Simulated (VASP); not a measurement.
# CSO (Cm) in VASP: settings compared, part 2 of 2

VASP 6.6.1. Earlier steps stand in the parts before.

## 4. Relaxation of cell and atoms, PBEsol, target pressure 11 GPa, at which the enthalpy is minimised

The input, INCAR:

```
PREC = Accurate
ENCUT = 600
EDIFF = 1E-6
ISMEAR = 0
SIGMA = 0.03
LREAL = False
LASPH = True
NELM = 80
ALGO = Normal
ISIF = 3
LWAVE = False
LCHARG = False
GGA = PS
IBRION = 2
NSW = 90
EDIFFG = -0.01
PSTRESS = 110.0
KPAR = 2
```

The input, KPOINTS:

```
regular mesh
0
Gamma
  8 8 8
```

The input, POSCAR:

```
CSO
1.0
    2.3235000000     -2.6245000000      0.0000000000
    2.3235000000      2.6245000000      0.0000000000
   -0.6172908800      0.0000000000      3.4654511900
C O S
1 1 1
Direct
    0.7020000000      0.7020000000      0.2880000000
    0.9230000000      0.9230000000      0.1200000000
    0.4670000000      0.4670000000      0.5480000000
```

Run with:

```console
$ cat potpaw_PBE.64/C/POTCAR potpaw_PBE.64/O/POTCAR potpaw_PBE.64/S/POTCAR > POTCAR
$ mpirun -np 2 vasp_std > vasp.out
```

It took 15 min on 2 MPI ranks of Intel Xeon Platinum 8488C (Sapphire Rapids), shared host; peak memory 0.23 GiB.

Results (log left out):

```
Free energy                                            : -20.0770 eV
Relaxed volume                                         : 13.25 Å³/atom
Relaxed cell                                           : a = 3.433 Å, b = 3.433 Å, c = 3.419 Å, α = 84.71°, β = 84.71°, γ = 95.58°
Space group after relaxing (to 0.05 Å)                 : R3m (No. 160)
Energy change on relaxing (the enthalpy is what falls) : -215.4 meV/atom
Ionic steps                                            : 77
Pressure after relaxing                                : 11.0 GPa
Largest force after relaxing                           : 0.009 eV/Å
Band gap on the k mesh                                 : 3.37 eV, indirect (least direct gap 3.46 eV)
```

Forces in eV/Å, atoms in the order of the input:
```
C   -0.002  0.000 -0.008
O   -0.001  0.000  0.009
S    0.003  0.000 -0.001
```

Stress tensor (GPa, compression positive):
```
10.96  0.00  0.01
 0.00 10.98  0.00
 0.01  0.00 11.05
```

The path:
```
step  energy change (eV)  largest force (eV/Å)  pressure (GPa)  volume (Å³)
   1              0.0000                5.8546            0.25        42.26
   3              0.6918                9.5499           -2.30        42.18
   5              2.0328               30.5917           66.57        39.21
   7             -0.1534                4.0706           25.77        40.31
   9             -0.2287                3.6442           19.27        40.59
  11             -0.3152                3.4689           18.77        40.87
  13              0.1359                7.1107          -11.84        44.11
  15             -0.4207                0.6523           10.49        41.42
  17             -0.6337                2.9524            9.74        42.64
  19             -0.7125                1.2590           10.77        43.04
  21             -0.7399                0.5104            7.06        43.18
  23             -0.7318                0.5401            8.10        42.35
  25             -0.6525                1.7240           11.78        40.56
  27             -0.6280                0.5625           12.14        39.96
  29             -0.6535                0.4065            9.64        40.23
  31             -0.6607                0.8764           10.59        40.24
  33             -0.6667                0.6076           10.75        40.23
  35             -0.6695                0.3394           11.06        40.19
  37             -0.6706                0.1513           10.32        40.19
  39             -0.6625                0.1310           10.36        40.04
  41             -0.6461                0.3404           10.54        39.78
  43             -0.6237                0.1810           11.46        39.44
  45             -0.6322                0.0960           11.23        39.56
  47             -0.6363                0.2080           11.70        39.61
  49             -0.6354                0.1134           11.52        39.60
  51             -0.6402                0.0811           11.36        39.67
  53             -0.6490                0.1465           11.10        39.79
  55             -0.6549                0.0425           10.83        39.87
  57             -0.6539                0.0462           10.90        39.86
  59             -0.6489                0.1148           11.19        39.78
  61             -0.6471                0.1458           11.27        39.75
  63             -0.6467                0.1116           11.24        39.75
  65             -0.6446                0.0666           11.01        39.72
  67             -0.6453                0.0273           11.06        39.72
  69             -0.6456                0.0297           10.97        39.73
  71             -0.6456                0.0187           11.00        39.73
  73             -0.6459                0.0205           10.99        39.73
  75             -0.6463                0.0653           10.96        39.74
  77             -0.6463                0.0089           11.00        39.74
```

Final structure:
```
CELL_PARAMETERS angstrom
2.27922 -2.54309 0.35544
2.27922 2.54309 0.35544
-0.05798 0.00000 3.41886
ATOMIC_POSITIONS crystal
C 0.72019 0.72019 0.29614
O 0.93989 0.93989 0.07645
S 0.43192 0.43192 0.58341
```

Levels at points of the mesh, in eV from the valence-band top:
```
           k point  band 4  band 5  band 6  band 7  band 8  band 9  band 10  band 11  band 12
(0.00, 0.00, 0.00)   -4.43   -4.42   -3.80   -0.68   -0.67    3.37     3.39     6.64     9.73
(0.50, 0.00, 0.00)   -6.08   -4.49   -4.41   -1.78    0.00    3.46     5.56     9.00    10.26
(0.50, 0.50, 0.00)   -6.76   -4.67   -4.43   -0.51   -0.40    3.62     5.14     6.62     9.13
(0.00, 0.00, 0.50)   -6.09   -4.50   -4.41   -1.80    0.00    3.46     5.59     8.97    10.39
(0.50, 0.00, 0.50)   -6.76   -4.69   -4.43   -0.53   -0.40    3.62     5.13     6.61     9.06
(0.50, 0.50, 0.50)   -5.90   -5.89   -5.67   -2.23   -2.21    6.08     6.10     6.79    11.26
```

Caveat: the cell is relaxed towards a set pressure, so the enthalpy falls and the energy may rise; the PAW data sets were made with another functional, which shifts forces and pressure a little. A k mesh can miss the band edges.

## 5. Relaxation of cell and atoms, PBEsol, target pressure 11 GPa, at which the enthalpy is minimised

This run uses another cell than the first one, of 13.25 Å³/atom, 0.940 times its volume.

Changes to INCAR since step 4:

```diff
@@ -2,3 +2,3 @@
 ENCUT = 600
-EDIFF = 1E-6
+EDIFF = 1E-7
 ISMEAR = 0
@@ -15,3 +15,3 @@
 NSW = 90
-EDIFFG = -0.01
+EDIFFG = -0.005
 PSTRESS = 110.0
```

KPOINTS is that of step 4.

The input, POSCAR:

```
CSO                                     
1.0
    2.2792231909     -2.5430869526      0.3554437366
    2.2792231909      2.5430869526      0.3554437366
   -0.0579833769      0.0000000000      3.4188591459
  C               O               S             
     1     1     1
Direct
     0.7201931163943669    0.7201931163943669    0.2961387763810795
     0.9398907334308098    0.9398907334308098    0.0764504001824321
     0.4319161501748214    0.4319161501748214    0.5834108234364845
```

Potentials or basis: VASP PAW PBE potentials, release 64 (C, O, S).

Run with:

```console
$ cat potpaw_PBE.64/C/POTCAR potpaw_PBE.64/O/POTCAR potpaw_PBE.64/S/POTCAR > POTCAR
$ mpirun -np 2 vasp_std > vasp.out
```

OUTCAR:

```text
PREC = Accurate
   ENCUT = 600
   EDIFF = 1E-7
   ISMEAR = 0
   LREAL = False
   LASPH = True
   NELM = 80
   ISIF = 3
   GGA = PS
   IBRION = 2
   NSW = 90
   EDIFFG = -0.005
   PSTRESS = 110.0

 ion  position               nearest neighbor table
   1  0.720  0.720  0.296-   2 1.18   3 1.54
   2  0.940  0.940  0.076-   1 1.18
   3  0.432  0.432  0.583-   1 1.54

  LATTYP: Found a base centered monoclinic cell.
 ALAT       =     4.6135446693
 B/A-ratio  =     1.1024438409
 C/A-ratio  =     0.7411548063
 COS(beta)  =    -0.1373099861

  Lattice vectors:

 A1 = (  -2.2792231909,   2.5430869526,  -0.3554437366)
 A2 = (  -2.2792231909,  -2.5430869526,  -0.3554437366)
 A3 = (  -0.0579833769,   0.0000000000,   3.4188591459)

Analysis of symmetry for initial positions (statically):
=====================================================================
 Subroutine PRICEL returns:
 Original cell was already a primitive cell.

 Routine SETGRP: Setting up the symmetry group for a
 base centered monoclinic supercell.

 Subroutine GETGRP returns: Found  2 space group operations
 (whereof  2 operations were pure point group operations)
 out of a pool of  4 trial point group operations.

The static configuration has the point symmetry C_1h.

Analysis of symmetry for dynamics (positions and initial velocities):
=====================================================================
 Subroutine PRICEL returns:
 Original cell was already a primitive cell.

 Routine SETGRP: Setting up the symmetry group for a
 base centered monoclinic supercell.

 Subroutine GETGRP returns: Found  2 space group operations
 (whereof  2 operations were pure point group operations)
 out of a pool of  4 trial point group operations.

The dynamic configuration has the point symmetry C_1h.

 Subroutine INISYM returns: Found  2 space group operations
 (whereof  2 operations are pure point group operations),
[... 146 lines left out ...]
  free energy    TOTEN  =       -20.07219498 eV

  energy without entropy =      -20.07219498  energy(sigma->0) =      -20.07219498

------------------------ aborting loop because EDIFF is reached ----------------------------------------

  FORCE on cell =-STRESS in cart. coord.  units (eV):
  Direction    XX          YY          ZZ          XY          YZ          ZX
  --------------------------------------------------------------------------------------
  -------------------------------------------------------------------------------------
  Total        2.7170443      2.7189013      2.7500166      0.0000000      0.0000000      0.0394031
  in kB      109.5471001    109.6219743    110.8764931      0.0000000      0.0000000      1.5886750
  external PRESSURE =       0.0151892 kB  Pullay stress =     110.0000000 kB
[... 100 lines left out ...]
  energy  without entropy=      -20.0722122973  energy(sigma->0) =      -20.07221230

  enthalpy is  TOTEN    =       -17.3439265200 eV   P V=        2.7282857773

[... ionic steps 4 to 13 ...]

--------------------------------------- Ionic step       14  -------------------------------------------

 number of electron      16.0000001 magnetization

------------------------ aborting loop because EDIFF is reached ----------------------------------------
[... 73 lines left out ...]
--------------------------------------- Ionic step       16  -------------------------------------------

 number of electron      16.0000001 magnetization

 Free energy of the ion-electron system (eV)
  ---------------------------------------------------
  ext. energy  EPLUGINS =         0.00000000
  ---------------------------------------------------
  free energy    TOTEN  =       -20.07363895 eV

  energy without entropy =      -20.07363895  energy(sigma->0) =      -20.07363895

 E-fermi :   2.4386     XC(G=0): -10.0507

 val. band max:        2.3137085712   @ k =   0.5000   0.0000  -0.0000
 cond. band min:       5.6838472499   @ k =   0.0000   0.0000   0.0000
 fundamental gap:      3.3701386787
 Fermi energy:         2.4386391367

 k-point     1 :       0.0000    0.0000    0.0000
  band No.  band energies     occupation
      1     -19.7612      2.00000
      2     -12.1135      2.00000
      3      -5.4490      2.00000
      4      -2.1193      2.00000
      5      -2.1157      2.00000
      6      -1.4777      2.00000
      7       1.6318      2.00000
      8       1.6412      2.00000
      9       5.6838      0.00000
     10       5.6988      0.00000
     11       8.9472      0.00000
     12      12.0352      0.00000
[... 331 lines left out ...]
 k-point    24 :       0.2500    0.0000    0.1250
  band No.  band energies     occupation
      1     -19.6884      2.00000
      2     -12.0207      2.00000
      3      -5.5349      2.00000
      4      -2.7889      2.00000
      5      -2.1767      2.00000
      6      -1.5636      2.00000
      7       1.0338      2.00000
      8       1.7575      2.00000
      9       5.8540      0.00000
     10       6.5979      0.00000
     11      10.0337      0.00000
     12      12.1454      0.00000

 [... further k-points ...]

------------------------ aborting loop because EDIFF is reached ----------------------------------------

  FORCE on cell =-STRESS in cart. coord.  units (eV):
  Direction    XX          YY          ZZ          XY          YZ          ZX
  --------------------------------------------------------------------------------------
  -------------------------------------------------------------------------------------
  Total        2.7329592      2.7311687      2.7389695      0.0000000      0.0000000     -0.0024648
  in kB      110.1341782    110.0620200    110.3763810      0.0000000      0.0000000     -0.0993275
  external PRESSURE =       0.1908597 kB  Pullay stress =     110.0000000 kB
[... 22 lines left out ...]
  energy  without entropy=      -20.0736389483  energy(sigma->0) =      -20.07363895

  enthalpy is  TOTEN    =       -17.3440093089 eV   P V=        2.7296296394

 reached required accuracy - stopping structural energy minimisation
```

CONTCAR:

```text
CSO
   1.00000000000000
     2.2803888749246024   -2.5391039778674229    0.3596633736100949
     2.2803888749246024    2.5391039778674229    0.3596633736100949
    -0.0526311001530873    0.0000000000000000    3.4249237049973593
  C               O               S
     1     1     1
Direct
     0.7201353731376626    0.7201353731376626    0.2959116404466390
     0.9400726895793743    0.9400726895793743    0.0763789785925233
     0.4317919372829617    0.4317919372829617    0.5837093809608335

  0.00000000E+00  0.00000000E+00  0.00000000E+00
  0.00000000E+00  0.00000000E+00  0.00000000E+00
  0.00000000E+00  0.00000000E+00  0.00000000E+00
```

It took 2.4 min on 2 MPI ranks of Intel Xeon Platinum 8488C (Sapphire Rapids), shared host; peak memory 0.21 GiB.

What came out:

```
Free energy                                            : -20.0736 eV
Relaxed volume                                         : 13.25 Å³/atom
Relaxed cell                                           : a = 3.432 Å, b = 3.432 Å, c = 3.425 Å, α = 84.57°, β = 84.57°, γ = 95.45°
Space group after relaxing (to 0.05 Å)                 : R3m (No. 160)
Energy change on relaxing (the enthalpy is what falls) : -0.5 meV/atom
Ionic steps                                            : 16
Pressure after relaxing                                : 11.0 GPa
Largest force after relaxing                           : 0.004 eV/Å
Band gap on the k mesh                                 : 3.37 eV, indirect (least direct gap 3.47 eV)
```

Forces in eV/Å, atoms in the order of the input:
```
C   -0.002  0.000  0.000
O   -0.001  0.000 -0.003
S    0.003  0.000  0.002
```

Step by step:
```csv
step,energy change (eV),largest force (eV/Å),pressure (GPa),volume (Å³)
1,0.0000,0.0224,11.00,39.74
2,0.0002,0.2133,11.38,39.74
3,0.0000,0.0223,11.07,39.74
4,-0.0015,0.0161,11.04,39.76
5,-0.0040,0.0112,11.00,39.79
6,-0.0042,0.0369,10.86,39.80
7,-0.0041,0.0068,10.94,39.80
8,-0.0034,0.0198,10.97,39.79
9,-0.0033,0.0218,10.96,39.78
10,-0.0029,0.0087,10.98,39.78
11,-0.0024,0.0079,11.00,39.77
12,-0.0023,0.0106,11.00,39.77
13,-0.0021,0.0154,11.00,39.77
14,-0.0016,0.0121,11.03,39.76
15,-0.0014,0.0106,11.04,39.76
16,-0.0014,0.0042,11.02,39.76
```

Final structure:
```cif
data_structure
_symmetry_space_group_name_H-M 'P 1'
_symmetry_Int_Tables_number 1
_cell_length_a 3.4317
_cell_length_b 3.4317
_cell_length_c 3.4253
_cell_angle_alpha 84.573
_cell_angle_beta 84.573
_cell_angle_gamma 95.445
_cell_volume 39.76
loop_
_atom_site_label
_atom_site_type_symbol
_atom_site_fract_x
_atom_site_fract_y
_atom_site_fract_z
_atom_site_occupancy
C1 C 0.72014 0.72014 0.29591 1
O1 O 0.94007 0.94007 0.07638 1
S1 S 0.43179 0.43179 0.58371 1
```

Caveat: the cell is relaxed towards a set pressure, so the enthalpy falls and the energy may rise; the standard files for N, O and F lose accuracy on very short bonds; the PAW data sets were made with another functional, which shifts forces and pressure a little. Expect the measured gap to be larger: semilocal functionals such as PBEsol lack the derivative discontinuity.
